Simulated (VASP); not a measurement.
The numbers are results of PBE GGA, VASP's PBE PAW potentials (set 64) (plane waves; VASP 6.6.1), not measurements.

VASP input:

### POSCAR
```
Sn
1.0
  0.0000000000   3.3262222738   3.3262222738
  3.3262222738   0.0000000000   3.3262222738
  3.3262222738   3.3262222738   0.0000000000
Sn
2
Cartesian
  0.0000000000   0.0000000000   0.0000000000
  1.6631111369   1.6631111369   1.6631111369
```

INCAR:
```
! general
SYSTEM  = Sn
PREC    = Accurate
ENCUT   = 400
LREAL   = .FALSE.
LASPH   = .TRUE.

! electronic loop
EDIFF   = 1E-8
NELM    = 100
ALGO    = Normal
LMAXMIX = 4

! smearing
ISMEAR  = 1
SIGMA   = 0.1

! functional
GGA     = PE

! ions
IBRION  = 1
NSW     = 30
ISIF    = 2
EDIFFG  = -0.001

! output
LWAVE   = .FALSE.
LCHARG  = .FALSE.
```

KPOINTS:
```
Automatic mesh
0
Gamma
9 9 9
0 0 0
```

POTCAR, in this order: Sn_d (PBE.64 set). Program: vasp_std.

Q: What will the output report for the number of irreducible k-points (NKPTS), largest plane-wave count, number of space-group operations, FFT grid (NGX, NGY, NGZ)?

A: 
The number of irreducible k-points (NKPTS) comes out as 35, the largest plane-wave count is 1363 and the number of space-group operations is 48. The FFT grid (NGX, NGY, NGZ) is 32 × 32 × 32.

The compound is Sn in the diamond structure, grey tin, stable below 13 °C. It was relaxed first, which changed the volume by +8 %. The start is the result of an earlier pass.
